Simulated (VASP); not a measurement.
A convergence study with VASP on V (bcc): one setting is varied, all else stays as given below, so the limit is that of these other settings. Each run relaxes cell and ions from the cell shown. The basis is that of the starting cell, so low cut-offs carry a Pulay error.

```
CELL_PARAMETERS angstrom
     -1.51500     1.51500     1.51500
      1.51500    -1.51500     1.51500
      1.51500     1.51500    -1.51500
ATOMIC_POSITIONS crystal
  V  0.00000 0.00000 0.00000
```

Method: LDA (Ceperley-Alder, Perdew-Zunger), VASP's LDA PAW potentials (set 64) (plane waves; VASP). The tightest run used: 700 eV cut-off, 14×14×14 Γ-centred mesh, first-order Methfessel-Paxton smearing of 0.10 eV, potentials V_sv.

```
setting      relaxed volume (Å³/atom)  E (eV/atom)  plane waves
-----------  ------------------------  -----------  -----------
ENCUT = 250                    12.205     -10.0456          140
ENCUT = 300                    12.572      -9.9649          177
ENCUT = 350                    12.493      -9.9699          236
ENCUT = 400                    12.511      -9.9666          260
```

### Question
These are the cheaper rows. Estimate the results at ENCUT = 700, and how far the last row shown lies from them.

### Answer

```csv
quantity,tightest run,last row shown is off by
relaxed volume (Å³/atom),12.579,-0.067
E (eV/atom),-9.9553,-0.0114
```

The compound is V in the bcc structure. The run is not spin-polarised, so no magnetic state was tried.
